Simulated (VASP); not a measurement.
Input:

```
CELL_PARAMETERS angstrom
      5.01589     0.00000     0.00000
      0.00000     5.01589     0.00000
      0.00000     0.00000     6.97626
ATOMIC_POSITIONS crystal
  Si 0.69915 0.69915 0.50000
  Si 0.80085 0.19915 0.75000
  Si 0.30085 0.30085 0.00000
  Si 0.19915 0.80085 0.25000
  O  0.89339 0.76136 0.31962
  O  0.73864 0.39339 0.56962
  O  0.10661 0.23864 0.81962
  O  0.26136 0.60661 0.06962
  O  0.39339 0.73864 0.43038
  O  0.23864 0.10661 0.18038
  O  0.60661 0.26136 0.93038
  O  0.76136 0.89339 0.68038
```

All values below come from PBEsol GGA, VASP's PBE PAW potentials (set 64) (plane waves; VASP). Run with 520 eV cut-off, 5×5×4 Γ-centred mesh, tetrahedra with Blöchl corrections, potentials Si O.

The cores are frozen, which limits the accuracy of field gradients.

Q: Give the principal components of the electric field gradient (V/Å²) and the asymmetry η at each nucleus.

A: 
```json
[
 {"atom": "Si1", "Vxx": "3.4", "Vyy": "0.0", "Vzz": "-3.4", "η": "1.00"},
 {"atom": "Si2", "Vxx": "3.4", "Vyy": "0.0", "Vzz": "-3.4", "η": "1.00"},
 {"atom": "Si3", "Vxx": "3.4", "Vyy": "0.0", "Vzz": "-3.4", "η": "1.00"},
 {"atom": "Si4", "Vxx": "3.4", "Vyy": "0.0", "Vzz": "-3.4", "η": "1.00"},
 {"atom": "O5", "Vxx": "-52.2", "Vyy": "-37.2", "Vzz": "89.4", "η": "0.17"},
 {"atom": "O6", "Vxx": "-52.2", "Vyy": "-37.2", "Vzz": "89.4", "η": "0.17"},
 {"atom": "O7", "Vxx": "-52.2", "Vyy": "-37.2", "Vzz": "89.4", "η": "0.17"},
 {"atom": "O8", "Vxx": "-52.2", "Vyy": "-37.2", "Vzz": "89.4", "η": "0.17"},
 {"atom": "O9", "Vxx": "-52.2", "Vyy": "-37.2", "Vzz": "89.4", "η": "0.17"},
 {"atom": "O10", "Vxx": "-52.2", "Vyy": "-37.2", "Vzz": "89.4", "η": "0.17"},
 {"atom": "O11", "Vxx": "-52.2", "Vyy": "-37.2", "Vzz": "89.4", "η": "0.17"},
 {"atom": "O12", "Vxx": "-52.2", "Vyy": "-37.2", "Vzz": "89.4", "η": "0.17"}
]
```

The structure comes from a computed database's SiO2 entry (P4_12_12, the α-cristobalite structure). It was relaxed first.
